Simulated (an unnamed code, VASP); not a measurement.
# Te2Pt: VASP beside the unnamed code, part 2 of 2

Wanted: the spread between two codes on one cell, functional and k mesh. The cell is taken from a series of runs on this material, whose earlier steps may have relaxed, scaled, displaced or heated it; both programs get it as it stands.

VASP 6.6.1 and the unnamed code.

So far: The structure; VASP: zone-centre phonons, LDA, pair 1.

## 3. The unnamed code: zone-centre phonons, LDA, pair 1

Level of this step: the unnamed code beside VASP: Kohn-Sham DFT, plane waves, LDA (unnamed code).

The unnamed code runs on its PAW soft_1 files.

The same cell, functional (in two slightly different forms) and mesh now go to the unnamed code, which takes its cutoff from its data sets.

Contents of input.yaml:

```yaml
crystal:
  lattice:
    - [4.1343741479, 0.0, 0.0]
    - [-2.0671870739, 3.4099743245, 0.0]
    - [0.0, 0.0, 30.424]
  atoms:
    - { symbol: Pt, position: [0.0, 0.0, 0.328687878] }
    - { symbol: Te, position: [0.3378732391, 0.6757464783, 0.3721740385] }
    - { symbol: Te, position: [0.6621267609, 0.3242535217, 0.2852017175] }
  periodic: [true, true, false]
kpoints:
  mp_grid: { grid: [9, 9, 1] }
hamiltonian:
  xc: lda
  pseudopotentials: { kind: paw, paw: { folder: soft_1 }, xc_functional: pbe }
scf:
  occupations: { method: fixed }
output:
  eigenvalues: true
phonons:
  method: dfpt
```

Launch:

```
$ dft run input.yaml --threads 4 --pin off --max-ram 16384MiB --backend cpu --events-out ev --progress --plain --runs-dir out
```

Numbers of over 12 decimals in the logs are rounded to 6 here.

The log of the run:

```text
Warning: crystal.symmetry: narrowed to the stabiliser of the run's FFT grids — unitary ops 4 → 2. A phonons.method: dfpt run fills in the rows of the dynamical matrix that it does not solve by its symmetry operations, which is exact only for operations that map its FFT grids onto themselves: filled in by any other, the frequencies could depend on the order in which like atoms are typed, or, by more than the grids' own error, on where the crystal sits among the grids' points. Excluded: 2 operations. The run can therefore solve more perturbations, solve them on more k-points, or both, and cost more. [rest of the remark cut]
Engine: dft, aarch64-unknown-linux-gnu
Pseudopotentials: kind: paw
Pseudopotential: Pt, paw, valence charge 18, recommended cutoff 420 eV (normal), soft_1/Pt.paw
Pseudopotential: Te, paw, valence charge 16, recommended cutoff 420 eV (normal), soft_1/Te.paw
Functional definition: SPW92
  exchange = slater_x
  correlation = pw_c
Crystal: 3 atoms, lattice volume = 428.921 Å³
Basis set: ecut = 420 eV, 8405 PW (Γ), exchange–correlation on 60×60×432 points (8 copies of the dense FFT grid, shifted against one another)
Bands: 30, of which v1, the nominal top of the filled ones, is band 25 counted from 1 (24 counted from 0)
Symmetry: 4 space group operations
k-points: 25 of 81 (irreducible under 2 space group operations, time reversal used)
Non-local potential: Pt, projectors of the file, l = 0: 3, l = 1: 2, l = 2: 2, l = 3: 1
Non-local potential: Te, projectors of the file, l = 0: 2, l = 1: 2, l = 2: 2, l = 3: 1
PAW form: soft (Blöchl's): semilocal exchange-correlation on the pseudo side does not see the compensation charge
PAW frozen core: Pt, regenerated for the run's functional, and the local potential with it (the file was generated under x = pbe(κ = 0.804, μ = 0.219515), c = pbe(β = 0.066725))
PAW frozen core: Te, regenerated for the run's functional, and the local potential with it (the file was generated under x = pbe(κ = 0.804, μ = 0.219515), c = pbe(β = 0.066725))
PAW one-centre angular grid: Pt, 590 points (default); XC on 64 Gauss nodes
PAW one-centre angular grid: Te, 590 points (default); XC on 64 Gauss nodes
Initial density: superposition of atomic densities (neutral atoms: chi_scale 0, normalization atom)
Initial wavefunctions: pseudopotential atomic-orbital guess
Functional: x = slater, c = lda
SCF iter   1: F=—  HF=-25902.169004 eV  |F-HF|=—  |Δ(HF+E_count)|=         —  Δρ=2.48e-2  dr2=2.49e0  ethr=3.10e-3  ⟨swp⟩=7.3  Hψ=3529  notcnv=0  defer=73
preconditioner: auto → Resta (q_TF=auto, 1.907 Å⁻¹)  ε∞=2.0  [insulator: Δε(μ)=1.018 eV  Ē_g=8.497 eV  n_scr=56 (ndim 8)  ℏωp=8.4 eV  f_vac=0.777  ε∞_Penn≈2.0  vacuum switching on, ρ_ref=5.2e-3 e/Å³]
SCF iter   2: F=—  HF=-25901.963576 eV  |F-HF|=—  |Δ(HF+E_count)|=   2.05e-1  Δρ=1.42e-2  dr2=1.90e0  ethr=3.10e-3  ⟨swp⟩=4.0  Hψ=1949  notcnv=0  defer=75
SCF iter   3: F=—  HF=-25901.622618 eV  |F-HF|=—  |Δ(HF+E_count)|=   3.41e-1  Δρ=6.55e-3  dr2=9.61e-2  ethr=3.10e-3  ⟨swp⟩=3.1  Hψ=1368  notcnv=0  defer=74
SCF iter   4: F=—  HF=-25901.593781 eV  |F-HF|=—  |Δ(HF+E_count)|=   2.88e-2  Δρ=8.72e-4  dr2=1.87e-3  ethr=1.92e-4  ⟨swp⟩=3.2  Hψ=1370  notcnv=0  defer=75
SCF iter   5: F=—  HF=-25901.593679 eV  |F-HF|=—  |Δ(HF+E_count)|=   1.02e-4  Δρ=2.09e-4  dr2=1.16e-4  ethr=3.73e-6  ⟨swp⟩=3.2  Hψ=1716  notcnv=0  defer=75
SCF iter   6: F=—  HF=-25901.593672 eV  |F-HF|=—  |Δ(HF+E_count)|=   7.88e-6  Δρ=4.09e-5  dr2=9.35e-6  ethr=2.31e-7  ⟨swp⟩=4.1  Hψ=1829  notcnv=0  defer=75
SCF iter   7: F=—  HF=-25901.593680 eV  |F-HF|=—  |Δ(HF+E_count)|=   8.64e-6  Δρ=7.52e-6  dr2=2.60e-7  ethr=1.87e-8  ⟨swp⟩=3.6  Hψ=1537  notcnv=0  defer=75
SCF iter   8: F=—  HF=-25901.593785 eV  |F-HF|=—  |Δ(HF+E_count)|=   1.05e-4  Δρ=2.18e-6  dr2=2.77e-8  ethr=5.19e-10  ⟨swp⟩=3.1  Hψ=1549  notcnv=0  defer=74
SCF iter   9: F=—  HF=-25901.593785 eV  |F-HF|=—  |Δ(HF+E_count)|=   4.05e-9  Δρ=5.15e-7  dr2=1.41e-9  ethr=5.55e-11  ⟨swp⟩=3.0  Hψ=1494  notcnv=0  defer=74
SCF iter  10: F=-25901.593785 eV  HF=-25901.593785 eV  |F-HF|=2.62e-10  |Δ(HF+E_count)|=   1.14e-9  Δρ=6.53e-8  dr2=2.52e-11  ethr=1.00e-12  ⟨swp⟩=31.6  Hψ=8813  notcnv=0
SCF 1 converged in 10 iterations: F = -25901.593785 eV  dr2 = 2.52e-11
  greatest PAW one-centre occupation: 1.000 electrons in one spin orbital (limit 2), on the Pt atom at site 0 (counted from 0), in its partial waves of l = 0
DFPT response loops at Γ: preconditioner auto → none (the input reference at scf.mixing.eps_inf says where Resta's filter doesn't serve); β = 0.50; Broyden in place of MSR1
SCF converged after 10 iterations
Free energy (F): -25901.593785 eV
Harris-Foulkes:  -25901.593785 eV  (|F-HF|=2.62e-10)
Internal energy: -25901.593785 eV  (E = F + TS)
E sigma→0 (E₀):  -25901.593785 eV
Fermi energy:    -4.935310 eV
--- Per-component energies (eV) ---
  E_band       = -1609.086695
  E_kinetic    = 944.515559
  E_local      = -105615.257344  (includes V_loc(G=0)·N_el)
  E_nonlocal   = 352.930453
  E_hartree    = 52153.014555
  E_xc         = -475.209660
  E_vxc        = -476.514246  (∫ρ·V_xc dr)
  E_paw        = -18244.426161  (= ΣΔE_a)
  E_vpaw       = -1120.791117  (= ΣTr[D̂ρ^β])
  E_aug_tail   = 0.001205  (compensation charges beyond the density's cutoff)
  E_ewald      = 44981.016416
  E_core_change = 1.821192  (= ΣΔE_core)
  E_smearing   = -0.000000  (= −TS)
  E_closure    = -0.000000  (closes the sum)
  Σ components = -25901.593785   (vs F -25901.593785, Δ=0.00e0)
--- Band table (eV; the first three rows and the last of 25) ---
  k-point 0: bands = [... 21 lower, -6.8249, -5.6502, -5.3193, -4.9353, -2.6987, -2.6772, -1.1751 (-1.1752°), -1.0690, ... 1 higher]
  k-point 1: bands = [... 21 lower, -7.0849, -5.4525, -5.4465, -5.3160, -3.4997, -2.8804, -0.7703 (-0.7705°), -0.5768, ... 1 higher]
  k-point 2: bands = [... 21 lower, -7.6015, -6.0874, -5.9216, -5.0608, -4.3512, -3.0674, -1.1529 (-1.1529°), -0.1255, ... 1 higher]
  k-point 24: bands = [... 21 lower, -8.1663, -6.9815, -6.9242, -5.7730, -4.1038, -3.5050, -0.2244 (-0.2244°), 0.2470, ... 1 higher]
  ° read free of the cell's end (the report's vacuum.weakly_bound_levels)
--- Phonons (Γ-DFPT): 9 representative perturbations + reference, on 25 of 81 k-points (Σ response iterations 40) ---
  ASR residual: 1.150e-4 → 0.000e0 eV/Å²; symmetrization residual: 7.995e-5 eV/Å²
  The last average, over the group as it would stand without the narrowing to the FFT grids, took up to 2.205e-5 eV/Å² of the zone centre's force constants
  ASR residual per site (eV/Å²): 1.15e-4 7.50e-5 4.06e-5
  Γ frequencies (cm⁻¹): 0.00 0.00 0.00 126.47 134.45 155.44 166.98 171.44 183.07
  non-analytic LO–TO correction: not included (Born effective charges unavailable; polar crystals: no LO–TO splitting at Γ)
```

The job ended after 1.8 min (4 threads of Arm Neoverse V2, shared host; peak memory 1.4 GiB).

## 4. Differences

Known differences besides the potentials themselves: fixed occupations in the unnamed code, narrow Gaussian smearing in VASP; the unnamed code cuts the interaction across the vacuum, VASP repeats the sheet without a dipole correction; the data sets hold 50 valence electrons in the unnamed code (on its PAW soft_1 files) and 22 in VASP; the cutoff is 420 eV in the unnamed code and 500 eV in VASP; VASP's log shows a relativistic correction to its local exchange, the unnamed code's none. Total energies have different zeros and are not compared.

Both answers:

| quantity | unnamed code | VASP | difference |
| --- | --- | --- | --- |
| optical mode 1 (cm⁻¹) | 126.5 | 126.7 | -0.17 % |
| optical mode 2 (cm⁻¹) | 134.4 | 134.6 | -0.10 % |
| optical mode 3 (cm⁻¹) | 155.4 | 155.9 | -0.31 % |
| optical mode 4 (cm⁻¹) | 167.0 | 167.2 | -0.10 % |
| optical mode 5 (cm⁻¹) | 171.4 | 171.6 | -0.08 % |
| optical mode 6 (cm⁻¹) | 183.1 | 183.3 | -0.11 % |

Modes are paired by rising frequency, not by their patterns, so a pair may set unlike modes beside each other; they are those without the splitting of longitudinal modes. Where the cell holds vacuum, a pressure given here is an average over it and none of the material.

## 5. VASP: zone-centre phonons, LDA, pair 2

Second derivatives magnify differences that forces hide, and they need a tight electronic threshold.

Contents of INCAR:

```
SYSTEM = Te2Pt
PREC = Accurate
ENCUT = 500
EDIFF = 1E-08
NELM = 120
ISMEAR = 0
SIGMA = 0.01
LREAL = .FALSE.
ALGO = Normal
GGA = PW92
NBANDS = 17
LASPH = .TRUE.
LORBIT = 11
LWAVE = .FALSE.
LCHARG = .FALSE.
ISIF = 2
IBRION = 8
GGA_COMPAT = .FALSE.
EFERMI = MIDGAP
NELMDL = -8
KPAR = 2
```

Contents of POSCAR:

```
Te2Pt
1.0
    3.9374991884      0.0000000000      0.0000000000
   -1.9687495942      3.5804730406      0.0000000000
    0.0000000000      0.0000000000     30.4240000000
Pt Te
1 2
Direct
    0.0000000000      0.0000000000      0.3286878780
    0.3290845998      0.6581691996      0.3721721855
    0.6709154002      0.3418308004      0.2852035705
```

Contents of KPOINTS:

```
Automatic mesh
0
Gamma
9 9 1
0 0 0
```

PAW data sets: Pt and Te (LDA family, release 64).

Launch:

```
$ mpirun -np 2 vasp_std
```

The log of the run:

```text
[banner, memory and clock lines left out]
running    2 mpi-ranks, on    1 nodes
[...]
[... a notice as in an earlier step ...]

 LDA part: xc-table for (Slater(with rela. corr.)+PW92), standard interpolation
 POSCAR, INCAR and KPOINTS ok, starting setup
[...]
entering main loop
       N       E                     dE             d eps       ncg     rms          rms(c)
DAV:   1     0.162316123485E+03    0.16232E+03   -0.62906E+03   850   0.855E+02
DAV:   2     0.271874858682E+01   -0.15960E+03   -0.15148E+03  1422   0.144E+02
DAV:   3    -0.160928685079E+02   -0.18812E+02   -0.18561E+02  1066   0.629E+01
DAV:   4    -0.164526240619E+02   -0.35976E+00   -0.35930E+00  1265   0.104E+01
[...]
DAV:  30    -0.158871087512E+02   -0.27223E-07    0.29648E-10   867   0.292E-05    0.215E-05
DAV:  31    -0.158871087674E+02   -0.16288E-07    0.30806E-10   799   0.299E-05    0.247E-05
DAV:  32    -0.158871087736E+02   -0.62000E-08    0.36321E-10   861   0.126E-05
   1 F= -.15887109E+02 E0= -.15887109E+02  d E =0.000000E+00
[...]
RMM:   9    -0.434808636474E-01    0.27573E-07    0.38394E-08  1540   0.240E-04    0.129E-04
RMM:  10    -0.434808206585E-01    0.42989E-07    0.22324E-08  1553   0.620E-05    0.403E-05
RMM:  11    -0.434808238086E-01   -0.31501E-08    0.25151E-08  1533   0.476E-05    0.660E-06
 first order change of Fermi-energy  -0.30597E+00
 force on displaced ion       2 direction 2 :   0.000  -6.658   0.234
 Linear response progress:
  Degree of freedom:   6/  6
       N       E                     dE             d eps       ncg     rms          rms(c)
RMM:   1    -0.758021726549E-01   -0.75802E-01    0.28481E-02  2003   0.106E+00
RMM:   2    -0.747845923966E-01    0.10176E-02   -0.17412E-03  1399   0.230E-01    0.154E-01
RMM:   3    -0.746195594589E-01    0.16503E-03   -0.15090E-04  1446   0.643E-02    0.105E-01
RMM:   4    -0.744779057777E-01    0.14165E-03   -0.91321E-05  1523   0.436E-02    0.165E-02
[...]
RMM:  17    -0.745031605404E-01   -0.43446E-07   -0.34777E-08  1673   0.470E-05    0.668E-06
RMM:  18    -0.745031718502E-01   -0.11310E-07   -0.82065E-09  1638   0.273E-05    0.129E-05
RMM:  19    -0.745031779008E-01   -0.60506E-08   -0.26966E-08  1493   0.187E-05    0.770E-06
 first order change of Fermi-energy   0.34199E+00
 force on displaced ion       2 direction 3 :   0.000   0.230  -8.959
 Linear response finished
```

OUTCAR, selected parts (step 5):

```text
  Total       -0.7093684     -2.8908557      0.0475619      0.0000000     -0.0025235      0.0000000
  in kB       -2.6497520    -10.7984096      0.1776612      0.0000000     -0.0094262      0.0000000
  external PRESSURE =      -4.4235001 kB  Pullay stress =       0.0000000 kB

 POSITION                                       TOTAL-FORCE (eV/Angst)
 -----------------------------------------------------------------------------------
      0.00000      0.00000     10.00000         0.000000      0.000000      0.000000
     -0.00000      2.35656     11.32297         0.000000     -0.000833      0.023660
      1.96875      1.22392      8.67703         0.000000      0.000833     -0.023660
 -----------------------------------------------------------------------------------
    total drift:                                0.000000     -0.000001     -0.000013

[... 1 part as in an earlier step ...]

[... 1 further part left out ...]
```

## 6. The unnamed code: zone-centre phonons, LDA, pair 2

The same cell, functional (in two slightly different forms) and mesh now go to the unnamed code, which takes its cutoff from its data sets.

The cell is taken from a series of runs on this material, whose earlier steps may have relaxed, scaled, displaced or heated it; both programs get it as it stands.

input.yaml, the sections that differ from step 3:

```yaml
crystal:
  lattice:
    - [3.9374991884, 0.0, 0.0]
    - [-1.9687495942, 3.5804730406, 0.0]
    - [0.0, 0.0, 30.424]
  atoms:
    - { symbol: Pt, position: [0.0, 0.0, 0.328687878] }
    - { symbol: Te, position: [0.3290845998, 0.6581691996, 0.3721721855] }
    - { symbol: Te, position: [0.6709154002, 0.3418308004, 0.2852035705] }
  periodic: [true, true, false]
# kpoints, hamiltonian, scf, output, phonons: as in step 3
```

Launch:

```
$ dft run input.yaml --threads 4 --pin off --max-ram 16384MiB --backend cpu --events-out ev --progress --plain --runs-dir out
```

The log of the run:

```text
[...]
Crystal: 3 atoms, lattice volume = 428.921 Å³
Basis set: ecut = 420 eV, 8405 PW (Γ), exchange–correlation on 60×60×432 points (8 copies of the dense FFT grid, shifted against one another)
Bands: 30, of which v1, the nominal top of the filled ones, is band 25 counted from 1 (24 counted from 0)
Symmetry: 4 space group operations
[...]
k-point 24: bands = [... 21 lower, -7.9457, -7.2608, -6.8937, -5.6266, -4.2027, -3.3169, -0.7125, 0.2125, ... 1 higher]
  ° read free of the cell's end (the report's vacuum.weakly_bound_levels)
[...]
ASR residual: 8.944e-5 → 0.000e0 eV/Å²; symmetrization residual: 4.049e-5 eV/Å²
[...]
ASR residual per site (eV/Å²): 8.94e-5 4.97e-5 3.77e-5
  Γ frequencies (cm⁻¹): 0.00 0.00 0.00 127.12 133.88 155.41 165.49 175.58 180.56
[...]
[key lines of the parts left out:]
SCF converged after 10 iterations
Free energy (F): -25901.593669 eV
Fermi energy:    -4.939725 eV
```

It took 1.9 min on 4 threads of Arm Neoverse V2, shared host; peak memory 1.4 GiB.

## 7. Side by side

What differs besides the data sets and the points named for the pairs above, as far as they apply: the data sets hold 50 valence electrons in the unnamed code (on its PAW soft_1 files) and 22 in VASP. Total energies have different zeros and are not compared.

The two programs side by side:

| quantity | unnamed code | VASP | difference |
| --- | --- | --- | --- |
| optical mode 1 (cm⁻¹) | 127.1 | 127.3 | -0.12 % |
| optical mode 2 (cm⁻¹) | 133.9 | 134.1 | -0.13 % |
| optical mode 3 (cm⁻¹) | 155.4 | 155.9 | -0.31 % |
| optical mode 4 (cm⁻¹) | 165.5 | 165.7 | -0.13 % |
| optical mode 5 (cm⁻¹) | 175.6 | 175.5 | +0.03 % |
| optical mode 6 (cm⁻¹) | 180.6 | 180.8 | -0.15 % |

Modes are paired by rising frequency, not by their patterns, so a pair may set unlike modes beside each other; they are those without the splitting of longitudinal modes. Where the cell holds vacuum, a pressure given here is an average over it and none of the material.

## 8. Outcome

```
r.m.s. difference of the optical zone-centre modes, each program's sorted by frequency (zone-centre phonons, LDA, pair 1) : 0.25 cm⁻¹
r.m.s. difference of the optical zone-centre modes, each program's sorted by frequency (zone-centre phonons, LDA, pair 2) : 0.26 cm⁻¹
```

In words: The r.m.s. difference of the optical zone-centre modes, each program's sorted by frequency is 0.25 cm⁻¹ (zone-centre phonons, LDA, pair 1). The data sets hold unlike numbers of valence electrons (50 in the unnamed code and 22 in VASP), so part of the differences may come from the potentials. How closely two codes agree says nothing of how well the functional describes the real material.

[Lines on the potential files, build, host, timing and source positions are cut from VASP's logs without a mark.]

[Logs are printed without paths, hosts, clocks, repeated set-up lines and the standing remarks that a program may print on its own settings, such as how far it seeks lower states.]

[Hosts, paths, dates, database ids (printed as entryN), source tags and the programs' standing remarks are cut or masked in the printed files.]

[VASP runs that did not converge can be left out without a line of their own.]
